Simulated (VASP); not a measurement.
Consider the following.

```yaml
crystal:
  lattice:
    - [0.00000, 1.78672, 1.78672]
    - [1.78672, 0.00000, 1.78672]
    - [1.78672, 1.78672, 0.00000]
  atoms:
    - { symbol: C, position: [0.00000, 0.00000, 0.00000] }
    - { symbol: C, position: [0.25000, 0.25000, 0.25000] }
```

These are PBE GGA, VASP's PBE PAW potentials (set 64) (plane waves; VASP) values and carry that method's errors. Settings: 600 eV cut-off, 12×12×12 Γ-centred mesh, Gaussian smearing of 0.050 eV, potentials C.

Stress in GPa, positive for a compressed cell; the cube axes lie along x, y and z, and the ions stay on their sites.

```
strain                                       σxx     σyy    σzz
----------------------------------------  ------  ------  -----
none                                       -0.68   -0.68  -0.68
εxx = -0.5 %, εyy = -0.5 %, εzz = -0.5 %    6.01    6.01   6.01
εyy = -2.0 %, εzz = -2.0 %                  4.89   24.81  24.81
εxx = +1.0 %, εyy = +1.0 %                -11.95  -11.95  -3.03
```

Task: Fit C11 and C12 to these rows, and predict the stress for εxx = -3.0 %, εyy = -3.0 %, εzz = -3.0 %.

Result: Least squares on Δσ_i = −C11 ε_i − C12 (ε_j + ε_k) over all components shown gives C11 = 1109 GPa and C12 = 133 GPa, and so σxx, σyy, σzz = 40.59, 40.59, 40.59 GPa. The run gave 46.09, 46.09, 46.09 GPa; the difference holds the non-linear terms and numerical noise.

Left out are shears, moved atoms, failed runs and, from the fit, strains over 2.5 %.

The compound is C in the diamond structure.
